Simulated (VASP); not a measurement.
These are r2SCAN meta-GGA, VASP's PBE PAW potentials (set 64) (plane waves; VASP 6.6.1) values and carry that method's errors.

A VASP calculation is set up with these files.

**INCAR**
```
SYSTEM = SiS2
PREC = Accurate; ENCUT = 400; LREAL = .FALSE.
LASPH = .TRUE.; NBANDS = 60
EDIFF = 1E-7; NELM = 100; ALGO = Normal
LMIXTAU = .TRUE.
ISMEAR = 0; SIGMA = 0.01
METAGGA = R2SCAN
LWAVE = .FALSE.; LCHARG = .FALSE.; NEDOS = 1001
LOPTICS = .TRUE.; LPEAD = .TRUE.; CSHIFT = 0.1
```

KPOINTS:
```
Automatic
0
G
  7 7 7
```

File POSCAR:
```
SiS2
1
   -2.7718870227     2.7718870227     4.3566618134
    2.7718870227    -2.7718870227     4.3566618134
    2.7718870227     2.7718870227    -4.3566618134
Si S
2 4
Direct
  0.7500000000   0.2500000000   0.5000000000
  0.0000000000   0.0000000000   0.0000000000
  0.0927800569   0.1250000000   0.4677800569
  0.8750000000   0.3427800569   0.9677800569
  0.6572199431   0.6250000000   0.5322199431
  0.3750000000   0.9072199431   0.0322199431
```

POTCAR, in this order: Si S (PBE.64 set). Program: vasp_std.

Question: What will the output report for the number of irreducible k-points (NKPTS), largest plane-wave count, number of space-group operations, FFT grid (NGX, NGY, NGZ)?

Answer: 
number of irreducible k-points (NKPTS): 40
largest plane-wave count: 2447
number of space-group operations: 8
FFT grid (NGX, NGY, NGZ): 40 × 40 × 40

The structure comes from a computed database's SiS2 entry (I-42d); how it stands against other phases isn't given here. It was relaxed first.
